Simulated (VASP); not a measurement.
All values below come from PBE GGA with D4 dispersion, VASP's PBE PAW potentials (set 64) (plane waves; VASP 6.6.1).

The input files of a VASP run:

### KPOINTS
```
Automatic mesh
0
Gamma
8 8 8
0 0 0
```

### POSCAR
```
Mg2Sn
1
    0.0000000000     3.2979560000     3.2979560000
    3.2979560000     0.0000000000     3.2979560000
    3.2979560000     3.2979560000     0.0000000000
Mg Sn
2 1
Direct
  0.2500000000   0.2500000000   0.2500000000
  0.7500000000   0.7500000000   0.7500000000
  1.0000000000   0.0000000000   1.0000000000
```

**INCAR**
```
ALGO = Normal
EDIFF = 1E-7
ENCUT = 520
GGA = PE
ISIF = 2
ISMEAR = 1
IVDW = 13
LASPH = T
LCHARG = F
LMAXMIX = 4
LREAL = F
LWAVE = F
NELM = 100
PREC = Accurate
SIGMA = 0.1
SYSTEM = Mg2Sn
```

POTCAR, in this order: Mg Sn_d (PBE.64 set). Program: vasp_std.

Unless said otherwise, spin-orbit coupling is left out, though it shifts the bands of the heavy elements here.

What does the run give for the energy per atom (σ→0), dispersion energy, pressure, band gap (on the k-mesh)?

```
Quantity                                                    Result
------------------------  ----------------------------------------
energy per atom (σ→0)                               -2.685 eV/atom
dispersion energy                                        -0.726 eV
band gap (on the k-mesh)  none (metal, semimetal or under 0.01 eV)
pressure                                                  3.11 GPa
```

### OSZICAR
```
...
DAV:   6    -0.739333224926E+01    0.22320E+00   -0.23456E-01   889   0.224E+00    0.196E+00
DAV:   7    -0.732829875442E+01    0.65033E-01   -0.21261E-01   919   0.325E+00    0.456E-01
DAV:   8    -0.732957420565E+01   -0.12755E-02   -0.13226E-02   884   0.154E+00    0.171E-01
DAV:   9    -0.732982783456E+01   -0.25363E-03   -0.87351E-04   934   0.395E-01    0.286E-02
DAV:  10    -0.732983282963E+01   -0.49951E-05   -0.76447E-05   857   0.579E-02    0.972E-03
DAV:  11    -0.732984129398E+01   -0.84643E-05   -0.23296E-05   827   0.450E-02    0.590E-03
DAV:  12    -0.732984135939E+01   -0.65417E-07   -0.49839E-07   986   0.981E-03
   1 F= -.80556603E+01 E0= -.80558121E+01  d E =0.455537E-03
```

The compound is Mg2Sn in the antifluorite structure. This cell is one point of a volume scan, at 0.94 of the reference volume.
